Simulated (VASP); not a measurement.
These are PBE GGA, VASP's PBE PAW potentials (set 64) (plane waves; VASP) values and carry that method's errors.

VASP input:

INCAR:
```
! general
SYSTEM  = SnS2
PREC    = Accurate
ENCUT   = 520
LREAL   = .FALSE.
LASPH   = .TRUE.

! electronic loop
EDIFF   = 1E-6
NELM    = 100
ALGO    = Normal
LMAXMIX = 4

! smearing
ISMEAR  = 0
SIGMA   = 0.05

! functional
GGA     = PE

! ions
IBRION  = 2
NSW     = 60
ISIF    = 3
EDIFFG  = -0.02

! output
LWAVE   = .FALSE.
LCHARG  = .FALSE.
```

**KPOINTS**
```
Automatic mesh
0
Gamma
6 6 3
0 0 0
```

**POSCAR**
```
SnS2
1
    1.8544994201    -3.2120875068    -0.0000000000
    1.8544994201     3.2120875068     0.0000000000
   -0.0000000000    -0.0000000000     6.5057160765
Sn S
1 2
Direct
  0.0000000000   0.0000000000   0.0000000000
  0.3333330000   0.6666670000   0.2267656530
  0.6666670000   0.3333330000   0.7732343470
```

POTCAR, in this order: Sn_d S (PBE.64 set). Program: vasp_std.

The resulting files:

### OSZICAR
```
       N       E                     dE             d eps       ncg     rms          rms(c)
DAV:   1     0.202986997365E+03    0.20299E+03   -0.12380E+04   587   0.172E+03
DAV:   2     0.898988907388E+01   -0.19400E+03   -0.19057E+03   650   0.394E+02
DAV:   3    -0.129657917114E+02   -0.21956E+02   -0.21220E+02   746   0.126E+02
DAV:   4    -0.137112052060E+02   -0.74541E+00   -0.74465E+00   705   0.247E+01
DAV:   5    -0.137319071122E+02   -0.20702E-01   -0.20700E-01   905   0.405E+00    0.812E+00
DAV:   6    -0.132356051384E+02    0.49630E+00   -0.12494E+00   851   0.124E+01    0.595E+00
DAV:   7    -0.132137327437E+02    0.21872E-01   -0.29534E-01   770   0.376E+00    0.195E+00
DAV:   8    -0.132132040509E+02    0.52869E-03   -0.27299E-02   759   0.177E+00    0.623E-01
DAV:   9    -0.132137227027E+02   -0.51865E-03   -0.24909E-03   774   0.428E-01    0.143E-01
DAV:  10    -0.132137261876E+02   -0.34850E-05   -0.30293E-04   840   0.151E-01    0.763E-02
DAV:  11    -0.132137882624E+02   -0.62075E-04   -0.95606E-05   671   0.644E-02    0.241E-02
DAV:  12    -0.132137872558E+02    0.10066E-05   -0.37872E-06   782   0.150E-02    0.161E-02
DAV:  13    -0.132137898132E+02   -0.25574E-05   -0.53288E-06   659   0.172E-02    0.523E-03
DAV:  14    -0.132137897685E+02    0.44773E-07   -0.23442E-07   453   0.337E-03
   1 F= -.13213790E+02 E0= -.13213790E+02  d E =-.132138E+02
       N       E                     dE             d eps       ncg     rms          rms(c)
DAV:   1    -0.132153253412E+02   -0.15355E-02   -0.47747E-02   723   0.267E+00    0.257E-01
DAV:   2    -0.132143499870E+02    0.97535E-03   -0.34197E-03   735   0.755E-01    0.112E-01
DAV:   3    -0.132140335396E+02    0.31645E-03   -0.79642E-04   742   0.383E-01    0.445E-02
DAV:   4    -0.132140109318E+02    0.22608E-04   -0.97961E-05   879   0.114E-01    0.157E-02
DAV:   5    -0.132140090122E+02    0.19196E-05   -0.11202E-05   825   0.453E-02    0.720E-03
DAV:   6    -0.132140098766E+02   -0.86442E-06   -0.25904E-06   479   0.172E-02
   2 F= -.13214010E+02 E0= -.13214010E+02  d E =-.220108E-03
       N       E                     dE             d eps       ncg     rms          rms(c)
DAV:   1    -0.132140129416E+02   -0.39294E-05   -0.72567E-05   728   0.104E-01    0.967E-03
DAV:   2    -0.132140112506E+02    0.16909E-05   -0.51908E-06   617   0.295E-02    0.424E-03
DAV:   3    -0.132140107709E+02    0.47967E-06   -0.10209E-06   306   0.148E-02
   3 F= -.13214011E+02 E0= -.13214011E+02  d E =-.221002E-03
       N       E                     dE             d eps       ncg     rms          rms(c)
DAV:   1    -0.132151882700E+02   -0.11770E-02   -0.36385E-02   653   0.199E+00    0.174E-01
DAV:   2    -0.132144820870E+02    0.70618E-03   -0.24255E-03   701   0.659E-01    0.979E-02
DAV:   3    -0.132142038123E+02    0.27827E-03   -0.63360E-04   701   0.334E-01    0.407E-02
DAV:   4    -0.132141777577E+02    0.26055E-04   -0.76742E-05   860   0.937E-02    0.177E-02
DAV:   5    -0.132141749189E+02    0.28387E-05   -0.92894E-06   811   0.292E-02    0.866E-03
DAV:   6    -0.132141737972E+02    0.11217E-05   -0.23817E-06   541   0.181E-02    0.145E-03
DAV:   7    -0.132141738650E+02   -0.67860E-07   -0.43324E-07   316   0.654E-03
   4 F= -.13214174E+02 E0= -.13214174E+02  d E =-.163094E-03
       N       E                     dE             d eps       ncg     rms          rms(c)
DAV:   1    -0.132147741841E+02   -0.60039E-03   -0.20106E-02   653   0.148E+00    0.129E-01
DAV:   2    -0.132143838255E+02    0.39036E-03   -0.13451E-03   693   0.494E-01    0.727E-02
DAV:   3    -0.132142300916E+02    0.15373E-03   -0.35262E-04   709   0.249E-01    0.304E-02
DAV:   4    -0.132142150453E+02    0.15046E-04   -0.42508E-05   859   0.694E-02    0.133E-02
DAV:   5    -0.132142132390E+02    0.18063E-05   -0.50575E-06   670   0.216E-02    0.655E-03
DAV:   6    -0.132142123446E+02    0.89447E-06   -0.12942E-06   435   0.133E-02
   5 F= -.13214212E+02 E0= -.13214212E+02  d E =-.201574E-03
       N       E                     dE             d eps       ncg     rms          rms(c)
DAV:   1    -0.132149755517E+02   -0.76231E-03   -0.37448E-02   669   0.199E+00    0.154E-01
DAV:   2    -0.132145769906E+02    0.39856E-03   -0.21780E-03   718   0.595E-01    0.788E-02
DAV:   3    -0.132144232907E+02    0.15370E-03   -0.28646E-04   687   0.236E-01    0.390E-02
DAV:   4    -0.132143937714E+02    0.29519E-04   -0.71338E-05   823   0.101E-01    0.141E-02
DAV:   5    -0.132143906932E+02    0.30781E-05   -0.67313E-06   767   0.235E-02    0.503E-03
DAV:   6    -0.132143900156E+02    0.67764E-06   -0.44158E-07   299   0.668E-03
   6 F= -.13214390E+02 E0= -.13214390E+02  d E =-.177671E-03
       N       E                     dE             d eps       ncg     rms          rms(c)
DAV:   1    -0.132200899791E+02   -0.56993E-02   -0.33706E-01   669   0.601E+00    0.468E-01
DAV:   2    -0.132165297344E+02    0.35602E-02   -0.19571E-02   733   0.176E+00    0.237E-01
DAV:   3    -0.132151556187E+02    0.13741E-02   -0.24538E-03   680   0.681E-01    0.119E-01
DAV:   4    -0.132148886975E+02    0.26692E-03   -0.67081E-04   814   0.316E-01    0.412E-02
DAV:   5    -0.132148727916E+02    0.15906E-04   -0.65105E-05   837   0.729E-02    0.140E-02
DAV:   6    -0.132148709194E+02    0.18723E-05   -0.44122E-06   662   0.190E-02    0.347E-03
DAV:   7    -0.132148708942E+02    0.25145E-07   -0.99485E-07   421   0.143E-02
   7 F= -.13214871E+02 E0= -.13214871E+02  d E =-.658550E-03
       N       E                     dE             d eps       ncg     rms          rms(c)
DAV:   1    -0.132359711340E+02   -0.21100E-01   -0.13386E+00   661   0.120E+01    0.946E-01
DAV:   2    -0.132222268202E+02    0.13744E-01   -0.78182E-02   743   0.346E+00    0.475E-01
DAV:   3    -0.132168388596E+02    0.53880E-02   -0.90215E-03   679   0.129E+00    0.246E-01
DAV:   4    -0.132156658938E+02    0.11730E-02   -0.29212E-03   814   0.664E-01    0.791E-02
DAV:   5    -0.132156157023E+02    0.50191E-04   -0.28643E-04   822   0.154E-01    0.243E-02
DAV:   6    -0.132156139459E+02    0.17563E-05   -0.17100E-05   713   0.346E-02    0.713E-03
DAV:   7    -0.132156151627E+02   -0.12167E-05   -0.40835E-06   605   0.273E-02    0.309E-03
DAV:   8    -0.132156158237E+02   -0.66102E-06   -0.10181E-06   481   0.857E-03
   8 F= -.13215616E+02 E0= -.13215616E+02  d E =-.140348E-02
```

OUTCAR:
```
------------------------ aborting loop because EDIFF is reached ----------------------------------------
  FORCE on cell =-STRESS in cart. coord.  units (eV):
  Direction    XX          YY          ZZ          XY          YZ          ZX
  --------------------------------------------------------------------------------------
  Total        0.0027725      0.0027725      0.0039286     -0.0000000      0.0000000      0.0000000
  in kB        0.0563909      0.0563909      0.0799033     -0.0000000      0.0000000      0.0000000
  external PRESSURE =       0.0642284 kB  Pullay stress =       0.0000000 kB
  volume of cell :       78.77
      direct lattice vectors                 reciprocal lattice vectors
     1.850932782 -3.205909906  0.000000000     0.270134067 -0.155961962 -0.000000000
     1.850932782  3.205909906 -0.000000000     0.270134067  0.155961962  0.000000000
     0.000000000 -0.000000000  6.637559197    -0.000000000  0.000000000  0.150657790
  FREE ENERGIE OF THE ION-ELECTRON SYSTEM (eV)
  ---------------------------------------------------
  free  energy   TOTEN  =       -13.2156158237 eV

  energy  without entropy=      -13.2156158237  energy(sigma->0) =      -13.21561582

 reached required accuracy - stopping structural energy minimisation
```
(Selected blocks of OUTCAR.)

CONTCAR:
```
SnS2
   1.00000000000000
     1.8509327815554457   -3.2059099059480465    0.0000000000000001
     1.8509327815554462    3.2059099059480465   -0.0000000000000000
     0.0000000000000000   -0.0000000000000002    6.6375591972819663
  Sn              S
     1     2
Direct
     0.0000000000000000    0.0000000000000000    0.0000000000000000
     0.3333330000000032    0.6666669999999968    0.2227192566016710
     0.6666669999999968    0.3333330000000032    0.7772807433983289
```

Without a dispersion term in the relaxation, distances and binding between the weakly bound layers, chains or molecules are unreliable, and so is what depends on them.

The compound is SnS2 in the 1T layered structure. This run relaxes it. Symmetry was kept, so distortions that lower it aren't found. The start is the result of an earlier pass.
